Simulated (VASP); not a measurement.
Calculation: r2SCAN meta-GGA, VASP's PBE PAW potentials (set 64) (plane waves; VASP 6.6.1).

VASP input:

File KPOINTS:
```
Automatic mesh
0
Gamma
8 8 8
0 0 0
```

### POSCAR
```
EuO
1.0
  0.0000000000   2.5700000000   2.5700000000
  2.5700000000   0.0000000000   2.5700000000
  2.5700000000   2.5700000000   0.0000000000
Eu O
1 1
Cart
  0.0000000000   0.0000000000   0.0000000000
  2.5700000000   2.5700000000   2.5700000000
```

**INCAR**
```
SYSTEM  =  EuO
PREC  =  Accurate; ENCUT  =  520; LREAL  =  F
LASPH  =  T
EDIFF  =  1E-6; NELM  =  100; ALGO  =  Normal
LMAXMIX  =  6; LMIXTAU  =  T
ISMEAR  =  0; SIGMA  =  0.05
METAGGA  =  R2SCAN
IBRION  =  2; NSW  =  60; ISIF  =  3
EDIFFG  =  -0.01
LWAVE  =  F; LCHARG  =  F
```

POTCAR, in this order: Eu_2 O (PBE.64 set). Program: vasp_std.

The 4f electrons are frozen in the core of the lanthanide potential, so 4f levels, which can set the real gap, and their magnetism are missing. With this potential, r2SCAN shrinks the cell far below the measured volume of EuO, and the gap is that of the shrunken cell. Energy and stress use the plane-wave basis of the starting cell.

Q: What does the run give for the energy per atom (σ→0), volume per atom, band gap (on the k-mesh)?

A: 
```json
{
 "energy per atom (σ→0)": "-20.116 eV/atom",
 "band gap (on the k-mesh)": "3.13 eV",
 "volume_per_atom": "15.00 Å³/atom"
}
```

File OSZICAR:
```
...
DAV:   2    -0.402316389474E+02    0.44504E-03   -0.22186E-03   855   0.383E-01    0.430E-02
DAV:   3    -0.402316036936E+02    0.35254E-04   -0.16414E-04   959   0.154E-01    0.396E-02
DAV:   4    -0.402315440958E+02    0.59598E-04   -0.45968E-05   974   0.119E-01    0.220E-02
DAV:   5    -0.402315689516E+02   -0.24856E-04   -0.24997E-05   898   0.667E-02    0.750E-03
DAV:   6    -0.402315477540E+02    0.21198E-04   -0.13113E-05   908   0.519E-02    0.472E-03
DAV:   7    -0.402315658528E+02   -0.18099E-04   -0.18089E-06   694   0.188E-02    0.118E-03
DAV:   8    -0.402315649992E+02    0.85362E-06   -0.18384E-07   328   0.524E-03
   4 F= -.40231565E+02 E0= -.40231565E+02  d E =-.157736E+00
```

The compound is EuO in the rock salt structure. This run relaxes it. Symmetry was kept, so distortions that lower it aren't found.
